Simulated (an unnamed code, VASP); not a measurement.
AlCl in VASP and in the unnamed code

File INCAR:

```
SYSTEM = AlCl
PREC     = Accurate       ! precision mode
ENCUT    = 520            ! plane-wave cutoff, eV
EDIFF    = 1E-6           ! SCF threshold, eV
ISMEAR   = -1             ! smearing method
SIGMA    = 0.05           ! smearing width, eV
LREAL    = .FALSE.        ! projectors in reciprocal space
LASPH    = .TRUE.         ! aspherical terms in the spheres
NELM     = 100            ! most SCF steps
ALGO     = Normal         ! electronic algorithm
ISIF     = 2              ! what is computed and relaxed
LWAVE    = .FALSE.        ! write WAVECAR
LCHARG   = .TRUE.         ! write CHGCAR
GGA      = PE             ! functional
LELF     = .TRUE.         ! ELF
LVHAR    = .TRUE.       
NBANDS   = 12             ! bands
```

File KPOINTS:

```
regular mesh
0
G
  8 8 8
  0 0 0
```

POSCAR

```
AlCl
1.0
    0.0000000000      2.9045045277      2.9045045277
    2.9045045277      0.0000000000      2.9045045277
    2.9045045277      2.9045045277      0.0000000000
Al Cl
1 1
Direct
    0.5000000000      0.5000000000      0.5000000000
    0.0000000000      0.0000000000      0.0000000000
```

Contents of input.yaml:

```yaml
crystal:
  lattice:
    - [0.0, 2.9045045277, 2.9045045277]
    - [2.9045045277, 0.0, 2.9045045277]
    - [2.9045045277, 2.9045045277, 0.0]
  atoms:
    - { symbol: Al, position: [0.5, 0.5, 0.5] }
    - { symbol: Cl, position: [0.0, 0.0, 0.0] }
kpoints:
  mp_grid: { grid: [8, 8, 8] }
scf:
  occupations: { method: fermi_dirac, width: 0.05 }
hamiltonian:
  xc: pbe
  pseudopotentials: { kind: all_electron, lapw: { basis_error: 0.0005 } }
output:
  forces: true
  stress: true
  eigenvalues: true
```

Change from the starting cell: volume scaled by 1.06.

Alike in both runs: task single point; functional PBE; k mesh 8 × 8 × 8; occupations fermi-dirac, width 0.05 eV; no spin polarisation.

|  | VASP | unnamed code |
| --- | --- | --- |
| version | VASP 6.6.1 | unnamed code |
| potentials or method | VASP PAW PBE potentials, release 64 (Al, Cl) | all-electron LAPW, scalar-relativistic |
| plane-wave cutoff (eV) | 520 | see its input |

```tsv
	VASP	unnamed code	unnamed code less VASP
gap on the k mesh at the Fermi level (eV)	0.17	0.17	+0.004
least direct gap on the mesh (eV)	0.17	0.17	+0.004
pressure (GPa)	3.6	3.6	+0.01
```

The unnamed code ran all-electron here, so the differences hold the error of VASP's frozen core and of both bases.

Time and hardware:

|  | VASP | unnamed code |
| --- | --- | --- |
| wall time | not given | 2.8 s |
| run on | 1 core | 1 thread |
| processor | Intel Xeon Platinum 8488C (Sapphire Rapids) | Arm Neoverse V2 |
| launch command | `mpirun -np 1 vasp_std > vasp.out` | `dft run input.yaml --threads 1 --pin off --max-ram 3072MiB --backend cpu --events-out ev --progress --plain --runs-dir out` |

Each run was timed once on a host shared with other jobs, which can slow it. A time includes anything else that the run computed. The unnamed code was a development build.
